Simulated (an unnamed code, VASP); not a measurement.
# Cross-check of TaC (TaC strained to the junction's net) between VASP and the unnamed code

Aim: how closely do two programs agree when they are given the same cell, functional and k mesh? The cell is generated by rule, not measured, and may not be a known phase. The structure shown is the end of the unnamed-code relaxation below.

Main program and level: unnamed code; plane waves, with VASP 6.6.1 beside it; PBE.

## 1. The structure

The structure is tetragonal, space group I4/mmm (No. 139). Conventional cell: a = 3.097 Å, b = 3.097 Å, c = 4.509 Å, α = 90.00°, β = 90.00°, γ = 90.00°. Nearest to C lie 6 Ta at 2.19 to 2.25 Å. Nearest to Ta lie 6 C at 2.19 to 2.25 Å. Farther neighbours are not listed.

## 2. The unnamed code: relaxation, PBE

The unnamed code runs on its default PAW (the set named soft_2) files.

This run makes the geometry at which the two programs are then compared.

Input file input.yaml:

```yaml
crystal:
  lattice:
    - [3.097, 0.0, 0.0]
    - [0.0, 3.097, 0.0]
    - [0.0, 0.0, 4.5501264181]
  atoms:
    - { symbol: C, position: [0.0, 0.0, 0.0] }
    - { symbol: Ta, position: [0.5, 0.5, 0.0] }
    - { symbol: C, position: [0.5, 0.5, 0.5] }
    - { symbol: Ta, position: [0.0, 0.0, 0.5] }
kpoints:
  mp_grid: { grid: [12, 12, 7] }
scf:
  occupations: { method: fermi_dirac, width: 0.1 }
  max_iter: 150
hamiltonian:
  xc: pbe
relax:
  f_tol: 0.01
  max_steps: 40
  cell: { fix: [a, b, angles] }
```

Started as:

```sh
dft run input.yaml --threads 4 --pin off --max-ram 12288MiB --backend cpu --events-out ev --progress --plain --runs-dir out
```

Numbers of over 12 decimals in the logs are rounded to 6 here.

The program printed:

```text
Engine: dft, aarch64-unknown-linux-gnu
Pseudopotentials: kind: paw
Pseudopotential: C, paw, valence charge 4, recommended cutoff 420 eV (normal), C.paw
Pseudopotential: Ta, paw, valence charge 13, recommended cutoff 420 eV (normal), Ta.paw
Functional definition: PBE
  parameter kappa = 0.804
  parameter beta = 0.066725
  exchange = pbe_x(kappa = kappa, mu = beta*pi^2/3)
  correlation = pbe_c(beta = beta)
Crystal: 4 atoms, lattice volume = 43.642 Å³
Basis set: ecut = 420 eV, 855 PW (Γ), exchange–correlation on 48×48×64 points (8 copies of the dense FFT grid, shifted against one another)
Bands: 21, of which v1, the nominal top of the filled ones, is band 17 counted from 1 (16 counted from 0)
Symmetry: 32 space group operations
Space group: I4/mmm (ITA 139), of the structure as read, at distance tolerance 3.5e-5 Å
k-points: 112 of 1008
Non-local potential: C, projectors of the file, l = 0: 2, l = 1: 2, l = 2: 1
Non-local potential: Ta, projectors of the file, l = 0: 3, l = 1: 2, l = 2: 2, l = 3: 1
PAW form: soft (Blöchl's): semilocal exchange-correlation on the pseudo side does not see the compensation charge
PAW one-centre angular grid: C, 110 points (default); XC on 64 Gauss nodes
PAW one-centre angular grid: Ta, 590 points (default); XC on 64 Gauss nodes
Initial density: superposition of atomic densities (neutral atoms: chi_scale 0, normalization atom), corrected by the library's trained network
Initial wavefunctions: pseudopotential atomic-orbital guess
Functional: x = pbe(κ = 0.804, μ = 0.219515), c = pbe(β = 0.066725)
SCF iter   1: F=—  HF=-20368.679788 eV  |F-HF|=—  |Δ(HF+E_count)|=         —  Δρ=1.74e-3  dr2=6.83e-4  ethr=1.77e-3  ⟨swp⟩=5.2  Hψ=22942  notcnv=0  defer=33
automatic band count: the SCF goes on with 25 bands, as 21 were too few: the levels above may hold too much charge
preconditioner: auto → Kerker (q_TF=auto, 2.617 Å⁻¹)  [metal: Δε(μ)=0.017 eV  Ē_g=9.999 eV  σ=0.100 eV  W_gap=0.04  n_scr=14 (ndim 8)  ℏωp=23.8 eV  f_vac=0.000  D(μ)=1.17/eV (n_scr^D=6)]
SCF iter   2: F=—  HF=-20368.679610 eV  |F-HF|=—  |Δ(HF+E_count)|=   1.78e-4  Δρ=1.02e-3  dr2=1.85e-4  ethr=2.01e-6  ⟨swp⟩=2.2  Hψ=5472  notcnv=0  defer=31
SCF iter   3: F=—  HF=-20368.679802 eV  |F-HF|=—  |Δ(HF+E_count)|=   1.91e-4  Δρ=2.12e-4  dr2=9.43e-6  ethr=5.45e-7  ⟨swp⟩=2.0  Hψ=3625  notcnv=0  defer=31
SCF iter   4: F=—  HF=-20368.679826 eV  |F-HF|=—  |Δ(HF+E_count)|=   2.42e-5  Δρ=6.04e-5  dr2=1.36e-6  ethr=2.77e-8  ⟨swp⟩=2.1  Hψ=3614  notcnv=0  defer=31
iter 5 did not close the SCF: its close was put off for the readings that it lacked (scf_convergence_deferred on its scf_iter line)
SCF iter   5: F=-20368.679826 eV  HF=-20368.679826 eV  |F-HF|=7.72e-9  |Δ(HF+E_count)|=   1.96e-7  Δρ=1.71e-5  dr2=6.64e-8  ethr=4.01e-9  ⟨swp⟩=2.0  Hψ=3687  notcnv=0  defer=31
SCF iter   6: F=-20368.679826 eV  HF=-20368.679826 eV  |F-HF|=1.42e-10  |Δ(HF+E_count)|=   6.62e-9  Δρ=1.91e-6  dr2=1.02e-9  ethr=1.95e-10  ⟨swp⟩=2.3  Hψ=8771  notcnv=0
SCF 1 converged in 6 iterations: F = -20368.679826 eV  dr2 = 1.02e-9
  greatest PAW one-centre occupation: 0.999 electrons in one spin orbital (limit 2), on the Ta atom at site 3 (counted from 0), in its partial waves of l = 0
relax step   1: F+E_penalty+E_count = -20368.67982621 eV  Δ(F+E_penalty+E_count) = +0.000e0 eV  max|allowed force component| = 7.013e-30 eV/Å  Δτ_max = 0.0000 Å  P = +10.252 GPa  Ω = 43.642 Å³  fix = [a, b, alpha, beta, gamma]  reactions: a +18.609, b +18.609 GPa  (6 SCF iters, dr2 threshold 1.00e-7 eV, accepted)
[...]
relax step   2: F+E_penalty+E_count = -20368.68781258 eV  Δ(F+E_penalty+E_count) = -7.986e-3 eV  max|allowed force component| = 6.027e-30 eV/Å  Δτ_max = 0.0000 Å  P = +14.245 GPa  Ω = 43.115 Å³  energy of the carried Pulay correction = +9.879e-4 eV  fix = [a, b, alpha, beta, gamma]  reactions: a +20.164, b +20.164 GPa  (5 SCF iters, dr2 threshold 4.00e-7 eV, accepted)
[...]
relax step   3: F+E_penalty+E_count = -20368.68855747 eV  Δ(F+E_penalty+E_count) = -7.449e-4 eV  max|allowed force component| = 3.491e-29 eV/Å  Δτ_max = 0.0000 Å  P = +13.116 GPa  Ω = 43.258 Å³  energy of the carried Pulay correction = +7.185e-4 eV  fix = [a, b, alpha, beta, gamma]  reactions: a +19.733, b +19.733 GPa  (4 SCF iters, dr2 threshold 4.00e-7 eV, accepted)
[...]
relax step   4: F+E_penalty+E_count = -20368.68857258 eV  Δ(F+E_penalty+E_count) = -1.511e-5 eV  max|allowed force component| = 3.944e-31 eV/Å  Δτ_max = 0.0000 Å  P = +13.168 GPa  Ω = 43.252 Å³  energy of the carried Pulay correction = +7.310e-4 eV  fix = [a, b, alpha, beta, gamma]  reactions: a +19.754, b +19.754 GPa  (3 SCF iters, dr2 threshold 3.48e-8 eV, accepted)
[...]
relax step   5: F+E_penalty+E_count = -20368.68787514 eV  Δ(F+E_penalty+E_count) = +6.974e-4 eV  max|allowed force component| = 2.699e-30 eV/Å  Δτ_max = 0.0000 Å  P = +13.148 GPa  Ω = 43.252 Å³  fix = [a, b, alpha, beta, gamma]  reactions: a +19.741, b +19.741 GPa  stress off target by 3.72e-2 GPa on what of the cell is left free  SCF on the basis re-selected at this cell (its energy is not comparable with the rows above)  (4 SCF iters)
basis re-selected at this cell: Δ(F+E_penalty+E_count) = +6.974e-4 eV, ΔP = -0.020 GPa vs the last step (what re-selecting the basis moved, of the pressure what is left beyond the Pulay correction that the steps carried, after the strain that the cell walked since its last selection, with what the two solves' SCF thresholds leave and, on support functions, any second-order correction that the steps lacked; it is no m [...]
SCF converged after 4 iterations
Free energy (F): -20368.687875 eV
Harris-Foulkes:  -20368.687875 eV  (|F-HF|=1.09e-11)
Internal energy: -20368.650042 eV  (E = F + TS)
E sigma→0 (E₀):  -20368.668959 eV
Entropy (-TS):   -0.037833 eV (-9.458 meV/atom)
Fermi energy:    20.515812 eV
--- Per-component energies (eV) ---
  E_band       = -112.736521
  E_kinetic    = 918.200809
  E_local      = -1079.343781  (includes V_loc(G=0)·N_el)
  E_nonlocal   = 82.868147
  E_hartree    = 369.759056
  E_xc         = -537.573172
  E_vxc        = -533.292411  (∫ρ·V_xc dr)
  E_paw        = -16992.457823  (= ΣΔE_a)
  E_vpaw       = -240.687637  (= ΣTr[D̂ρ^β])
  E_aug_tail   = 0.000323  (compensation charges beyond the density's cutoff)
  E_ewald      = -3130.103602
  E_smearing   = -0.037833  (= −TS)
  E_closure    = 0.000000  (closes the sum)
  Σ components = -20368.687875   (vs F -20368.687875, Δ=0.00e0)
--- Forces (eV/Å), atoms counted from 1 ---
  atom   1  C     -0.00000000    -0.00000000     0.00000000
  atom   2  Ta     0.00000000     0.00000000     0.00000000
  atom   3  C      0.00000000    -0.00000000     0.00000000
  atom   4  Ta     0.00000000     0.00000000     0.00000000
  max |Σ_I F_I| component: 6.56e-30 eV/Å
--- Stress (GPa, compression-positive) ---
       19.740891       0.000000       0.000000
        0.000000      19.740891       0.000000
        0.000000       0.000000      -0.037246
  P = ⅓ Tr σ = 13.1482 GPa (131.482 kbar)
--- Relaxed structure (4 steps of the walk, 4 accepted, 1 SCFs on fresh bases) ---
  F+E_penalty+E_count = -20368.68787514 eV   max|allowed force component| = 2.699e-30 eV/Å   (the final SCF, on the basis selected at the relaxed cell)
  cell:  # Å, volume = 43.2516 Å³
    - [3.097, 0, 0.0]
    - [0, 3.097, 0.0]
    - [0.0, 0.0, 4.509405]
  atoms:
    - { symbol: C, position: [0, 0, 0.0] }
    - { symbol: Ta, position: [0.5, 0.5, 0.0] }
    - { symbol: C, position: [0.5, 0.5, 0.5] }
    - { symbol: Ta, position: [0, 0, 0.5] }
```

It took 7.4 s on 4 threads of Arm Neoverse V1, shared host; peak memory 0.41 GiB.

Reading the cycles: dr2 is the Hartree energy of the density residual (eV), the measure of convergence; HF is the Harris–Foulkes estimate of the energy, which meets the free energy F at convergence.

## 3. VASP: single point, PBE

The same cell, functional, mesh and smearing now go to VASP, with its own data sets.

Lines of VASP's logs that name or quote its potential files are left out.

Input file INCAR:

```
SYSTEM = TaC
PREC = Accurate
ENCUT = 600
EDIFF = 1E-06
NELM = 120
ISMEAR = -1
SIGMA = 0.1
LREAL = .FALSE.
ALGO = Normal
GGA = PE
NBANDS = 21
LASPH = .TRUE.
LORBIT = 11
LWAVE = .FALSE.
LCHARG = .FALSE.
ISIF = 2
GGA_COMPAT = .FALSE.
```

Input file POSCAR:

```
TaC
1.0
    3.0970000000      0.0000000000      0.0000000000
    0.0000000000      3.0970000000      0.0000000000
    0.0000000000      0.0000000000      4.5094053059
C Ta
2 2
Direct
    0.0000000000      0.0000000000      0.0000000000
    0.5000000000      0.5000000000      0.5000000000
    0.5000000000      0.5000000000      0.0000000000
    0.0000000000      0.0000000000      0.5000000000
```

Input file KPOINTS:

```
Automatic mesh
0
Gamma
12 12 7
0 0 0
```

The projector-augmented-wave data sets are C and Ta_pv (PBE family, release 64).

Started as:

```sh
mpirun -np 1 vasp_std
```

The program printed:

```text
[banner, memory and clock lines left out]
running    1 mpi-ranks, on    1 nodes
 distrk:  each k-point on    1 cores,    1 groups
 distr:  one band on    1 cores,    1 groups

 POSCAR found type information on POSCAR C Ta
 POSCAR found :  2 types and       4 ions
 LDA part: xc-table for (Slater+PW92), standard interpolation
 POSCAR, INCAR and KPOINTS ok, starting setup
 FFT: planning ... GRIDC
 FFT: planning ... GRID_SOFT
 FFT: planning ... GRID
 WAVECAR not read
 entering main loop
       N       E                     dE             d eps       ncg     rms          rms(c)
DAV:   1     0.246978021506E+03    0.24698E+03   -0.18421E+04  4704   0.168E+03
DAV:   2    -0.394118287725E+02   -0.28639E+03   -0.27683E+03  5534   0.438E+02
DAV:   3    -0.510932459330E+02   -0.11681E+02   -0.11375E+02  6070   0.763E+01
DAV:   4    -0.512675847350E+02   -0.17434E+00   -0.17335E+00  5865   0.892E+00
DAV:   5    -0.512704948329E+02   -0.29101E-02   -0.29086E-02  5960   0.964E-01    0.364E+01
DAV:   6    -0.444284268318E+02    0.68421E+01   -0.33129E+01  5378   0.336E+01    0.145E+01
DAV:   7    -0.443560572552E+02    0.72370E-01   -0.97848E-01  5649   0.634E+00    0.777E+00
DAV:   8    -0.443184013315E+02    0.37656E-01   -0.10237E-01  5323   0.219E+00    0.402E-01
DAV:   9    -0.443158672543E+02    0.25341E-02   -0.18895E-02  5718   0.680E-01    0.178E-01
DAV:  10    -0.443156871601E+02    0.18009E-03   -0.27777E-03  5744   0.413E-01    0.444E-02
DAV:  11    -0.443156386084E+02    0.48552E-04   -0.13480E-04  6015   0.907E-02    0.201E-02
DAV:  12    -0.443156315656E+02    0.70428E-05   -0.31459E-05  6096   0.394E-02    0.676E-03
DAV:  13    -0.443156309969E+02    0.56869E-06   -0.14594E-06  3789   0.930E-03
   1 F= -.44315631E+02 E0= -.44296750E+02  d E =-.377621E-01
```

Hardware: 1 MPI rank of Intel Xeon 6975P-C (Granite Rapids), shared host.

Parts of OUTCAR (step 3):

```text
ion  position               nearest neighbor table
   1  0.000  0.000  0.000-   3 2.19   3 2.19   3 2.19   3 2.19   4 2.25   4 2.25
   2  0.500  0.500  0.500-   4 2.19   4 2.19   4 2.19   4 2.19   3 2.25   3 2.25
   3  0.500  0.500  0.000-   1 2.19   1 2.19   1 2.19   1 2.19   2 2.25   2 2.25   4 3.14   4 3.14
                             4 3.14   4 3.14   4 3.14   4 3.14   4 3.14   4 3.14
   4  0.000  0.000  0.500-   2 2.19   2 2.19   2 2.19   2 2.19   1 2.25   1 2.25   3 3.14   3 3.14
                             3 3.14   3 3.14   3 3.14   3 3.14   3 3.14   3 3.14

  LATTYP: Found a simple tetragonal cell.
 ALAT       =     3.0970000000
 C/A-ratio  =     1.4560559593

 Subroutine GETGRP returns: Found 16 space group operations
 (whereof 16 operations were pure point group operations)

The static configuration has the point symmetry D_4h.

 Found    112 irreducible k-points:

   k-points           NKPTS =    112   k-points in BZ     NKDIM =    112   number of bands    NBANDS=     21

   dimension x,y,z NGX =    28 NGY =   28 NGZ =   36
   dimension x,y,z NGXF=    56 NGYF=   56 NGZF=   72

   ENCUT  =  600.0 eV  44.10 Ry    6.64 a.u.   6.19  6.19  9.01*2*pi/ulx,y,z

   NELECT =      30.0000    total number of electrons

 k-points in reciprocal lattice and weights: Automatic mesh
   0.00000000  0.00000000  0.00000000       0.001
   0.08333333  0.00000000  0.00000000       0.004
   0.16666667  0.00000000  0.00000000       0.004
   0.25000000  0.00000000  0.00000000       0.004
   0.33333333  0.00000000  0.00000000       0.004
   0.41666667  0.00000000  0.00000000       0.004
   0.50000000  0.00000000  0.00000000       0.002
   0.08333333  0.08333333  0.00000000       0.004
   0.16666667  0.08333333  0.00000000       0.008
[...]
0.50000000  0.41666667  0.42857143       0.008
   0.50000000  0.50000000  0.42857143       0.002

 average (electrostatic) potential at core
       1 -46.4691       2 -46.4691       3 -34.9468       4 -34.9468

 E-fermi :   8.6342

 k-point     1 :       0.0000    0.0000    0.0000
  band No.  band energies     occupation
    ...
     14       7.3706      1.99999
     15       7.3706      1.99999
     16       8.0138      1.99596
     17       8.1827      1.97835
     18       8.1827      1.97835
     19       9.0532      0.02985
     20       9.5002      0.00035
     21      11.3121      0.00000

 k-point     2 :       0.0833    0.0000    0.0000
  band No.  band energies     occupation
    ...
     14       7.0050      2.00000
     15       7.1386      2.00000
     16       7.4484      1.99999
     17       8.1080      1.98968
     18       8.5922      1.20681
     19       9.5945      0.00013
     20      10.7529      0.00000
     21      11.9774      0.00000

 k-point     3 :       0.1667    0.0000    0.0000
  band No.  band energies     occupation
    ...
     13       5.8383      2.00000
     14       5.8637      2.00000
     15       7.3067      2.00000
     16       7.6792      1.99986
     17       8.5469      1.41071
     18       9.3156      0.00219
     19      10.3582      0.00000
     20      12.4333      0.00000
     21      12.6403      0.00000

  Total        5.5258984      5.5258984      0.1590094      0.0000000      0.0000000      0.0000000
  in kB      204.6971488    204.6971488      5.8902214      0.0000000      0.0000000      0.0000000
  external PRESSURE =     138.4281730 kB  Pullay stress =       0.0000000 kB

  energy-cutoff  :      600.00
  volume of cell :       43.25
      direct lattice vectors                 reciprocal lattice vectors
     3.097000000  0.000000000  0.000000000     0.322893122  0.000000000  0.000000000
     0.000000000  3.097000000  0.000000000     0.000000000  0.322893122  0.000000000
     0.000000000  0.000000000  4.509405306     0.000000000  0.000000000  0.221758731

 POSITION                                       TOTAL-FORCE (eV/Angst)
 -----------------------------------------------------------------------------------
      0.00000      0.00000      0.00000         0.000000      0.000000     -0.000000
      1.54850      1.54850      2.25470         0.000000      0.000000      0.000000
      1.54850      1.54850      0.00000        -0.000000     -0.000000     -0.000000
      0.00000      0.00000      2.25470         0.000000      0.000000     -0.000000
 -----------------------------------------------------------------------------------
    total drift:                                0.000000      0.000000     -0.000000

  FREE ENERGIE OF THE ION-ELECTRON SYSTEM (eV)
  ---------------------------------------------------
  free  energy   TOTEN  =       -44.3156309969 eV

  energy  without entropy=      -44.2778689075  energy(sigma->0) =      -44.29674995

 total charge
# of ion       s       p       d       tot
------------------------------------------
    1        0.868   1.604   0.000   2.472
    2        0.868   1.604   0.000   2.472
    3        0.308   6.288   2.424   9.020
    4        0.308   6.288   2.424   9.020
--------------------------------------------------
tot          2.353  15.783   4.847  22.983

[... 3 further parts left out ...]
```

The run ends at a pressure of 13.84 GPa.

## 4. Side by side

Known differences besides the potentials themselves: the data sets hold 34 valence electrons in the unnamed code (on its default PAW (the set named soft_2) files) and 30 in VASP; the cutoff is 420 eV in the unnamed code and 600 eV in VASP; the unnamed code's pressure holds a Pulay correction, VASP's none. Total energies have different zeros and are not compared.

The two programs side by side:

| quantity | unnamed code | VASP | difference |
| --- | --- | --- | --- |
| pressure (GPa) | 13.15 | 13.84 | -0.69 |

## 5. What came out

```yaml
difference_in_pressure_single_point_pbe: -0.69 GPa
```

The difference in pressure is -0.69 GPa (single point, PBE), within the 1 GPa picked in this series as the mark of a large difference. The data sets hold unlike numbers of valence electrons (34 in the unnamed code and 30 in VASP), so part of the differences may come from the potentials. How closely two codes agree says nothing of how well the functional describes the real material.

[Lines on the potential files, build, host, timing and source positions are cut from VASP's logs without a mark.]

[Logs are printed without paths, hosts, clocks, repeated set-up lines and the standing remarks that a program may print on its own settings, such as how far it seeks lower states.]

[Hosts, paths, dates, database ids (printed as entryN), source tags and the programs' standing remarks are cut or masked in the printed files.]

[VASP runs that did not converge can be left out without a line of their own.]
